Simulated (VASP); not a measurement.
Level of theory: PBE GGA with D3 dispersion (Becke-Johnson damping), VASP's PBE PAW potentials (set 64) (plane waves; VASP).

VASP ran on this input.

**INCAR**
```
SYSTEM=PbI2
PREC=Accurate; ENCUT=520; LREAL=.FALSE.
LASPH=.TRUE.
EDIFF=1E-7; NELM=100; ALGO=Normal
LMAXMIX=4
ISMEAR=-5
GGA=PE; IVDW=12
ISIF=2
LWAVE=.FALSE.; LCHARG=.TRUE.; LORBIT=11
NEDOS=601
LEFG=.TRUE.
```

**POSCAR**
```
PbI2
1
    2.2756987451    -3.9416260072     0.0000000000
    2.2756987451     3.9416260072    -0.0000000000
    0.0000000000    -0.0000000000     6.9859230950
Pb I
1 2
Direct
  1.0000000000   0.0000000000   0.0000000000
  0.3333330000   0.6666670000   0.2710688217
  0.6666670000   0.3333330000   0.7289311783
```

File KPOINTS:
```
Automatic mesh
0
Gamma
6 6 4
0 0 0
```

POTCAR, in this order: Pb_d I (PBE.64 set). Program: vasp_std.

The run wrote:

**OUTCAR**
```
 ion  position               nearest neighbor table
   1  0.000  0.000  0.000-   2 3.24   3 3.24   3 3.24   2 3.24   3 3.24   2 3.24
   2  0.333  0.667  0.271-   1 3.24   1 3.24   1 3.24
   3  0.667  0.333  0.729-   1 3.24   1 3.24   1 3.24
  LATTYP: Found a hexagonal cell.
 ALAT       =     4.5513976270
 C/A-ratio  =     1.5348962379
 Subroutine PRICEL returns:
 Original cell was already a primitive cell.
 Subroutine GETGRP returns: Found 12 space group operations
The static configuration has the point symmetry D_3d.
The dynamic configuration has the point symmetry D_3d.
 Subroutine INISYM returns: Found 12 space group operations
 Subroutine IBZKPT returns following result:
 Found     24 irreducible k-points:

 Following reciprocal coordinates:
            Coordinates               Weight
  0.000000  0.000000  0.000000      1.000000
  0.166667  0.000000  0.000000      6.000000
  0.333333 -0.000000  0.000000      6.000000
  0.500000  0.000000  0.000000      3.000000
  0.166667  0.166667  0.000000      6.000000
  0.333333  0.166667  0.000000     12.000000
  0.333333  0.333333  0.000000      2.000000
  0.000000  0.000000  0.250000      2.000000
  0.166667  0.000000  0.250000      6.000000
  0.000000  0.166667  0.250000      6.000000
  0.333333 -0.000000  0.250000      6.000000
 -0.000000  0.333333  0.250000      6.000000
  0.500000  0.000000  0.250000      6.000000
  0.166667  0.166667  0.250000     12.000000
  0.333333  0.166667  0.250000     12.000000
 -0.166667  0.500000  0.250000     12.000000
  0.333333  0.333333  0.250000      4.000000
  0.000000  0.000000  0.500000      1.000000
  0.166667  0.000000  0.500000      6.000000
  0.333333 -0.000000  0.500000      6.000000
  0.500000  0.000000  0.500000      3.000000
  0.166667  0.166667  0.500000      6.000000
...
```

OSZICAR:
```
       N       E                     dE             d eps       ncg     rms          rms(c)
DAV:   1     0.233161985543E+03    0.23316E+03   -0.11970E+04   864   0.138E+03
DAV:   2     0.123101419254E+02   -0.22085E+03   -0.21654E+03  1008   0.323E+02
DAV:   3    -0.800515332714E+01   -0.20315E+02   -0.20114E+02  1158   0.106E+02
DAV:   4    -0.872694543675E+01   -0.72179E+00   -0.72048E+00  1126   0.235E+01
DAV:   5    -0.874344639524E+01   -0.16501E-01   -0.16500E-01  1096   0.296E+00    0.357E+00
DAV:   6    -0.855815053227E+01    0.18530E+00   -0.48788E-01  1092   0.495E+00    0.243E+00
DAV:   7    -0.855476670111E+01    0.33838E-02   -0.18332E-01  1078   0.224E+00    0.112E+00
DAV:   8    -0.855714612422E+01   -0.23794E-02   -0.24269E-02   902   0.148E+00    0.223E-01
DAV:   9    -0.855722134731E+01   -0.75223E-04   -0.32463E-03   938   0.467E-01    0.986E-02
DAV:  10    -0.855736239404E+01   -0.14105E-03   -0.41264E-04   906   0.166E-01    0.314E-02
DAV:  11    -0.855738313188E+01   -0.20738E-04   -0.52339E-05  1028   0.446E-02    0.138E-02
DAV:  12    -0.855738403729E+01   -0.90541E-06   -0.11759E-05   992   0.210E-02    0.377E-03
DAV:  13    -0.855738411469E+01   -0.77400E-07   -0.92610E-07  1000   0.585E-03
   1 F= -.94690542E+01 E0= -.94690542E+01  d E =0.000000E+00
```

### OUTCAR
```
------------------------ aborting loop because EDIFF is reached ----------------------------------------
 Edisp (eV)   -0.91167
  FORCE on cell =-STRESS in cart. coord.  units (eV):
  Direction    XX          YY          ZZ          XY          YZ          ZX
  --------------------------------------------------------------------------------------
  Total       0.01691     0.01691    -0.02133     0.00000     0.00000     0.00000
  in kB       0.21622     0.21622    -0.27268     0.00000     0.00000     0.00000
  external pressure =        0.05 kB  Pullay stress =        0.00 kB
  volume of cell :      125.33
      direct lattice vectors                 reciprocal lattice vectors
     2.275698745 -3.941626007  0.000000000     0.219712737 -0.126851203  0.000000000
     2.275698745  3.941626007  0.000000000     0.219712737  0.126851203  0.000000000
     0.000000000  0.000000000  6.985923095     0.000000000  0.000000000  0.143145006
  FREE ENERGIE OF THE ION-ELECTRON SYSTEM (eV)
  ---------------------------------------------------
  free  energy   TOTEN  =        -9.4690541960 eV

  energy  without entropy=       -9.4690541960  energy(sigma->0) =       -9.46905420

 total charge

# of ion       s       p       d       tot
------------------------------------------
    1        1.499   0.486   9.838  11.823
    2        1.515   2.766   0.011   4.292
    3        1.515   2.766   0.011   4.292
--------------------------------------------------
tot          4.529   6.018   9.860  20.407

 Electric field gradients after diagonalization (V/A^2)
 (convention: |V_zz| > |V_xx| > |V_yy|)
----------------------------------------------------------------------
 ion       V_xx      V_yy      V_zz     asymmetry (V_yy - V_xx)/ V_zz
----------------------------------------------------------------------
   1      -6.025    -6.023    12.048       0.000
   2     -11.119   -11.118    22.238       0.000
   3     -11.119   -11.118    22.238       0.000
```
(Selected blocks of OUTCAR.)

The compound is PbI2 in the 1T layered structure. It was relaxed first.
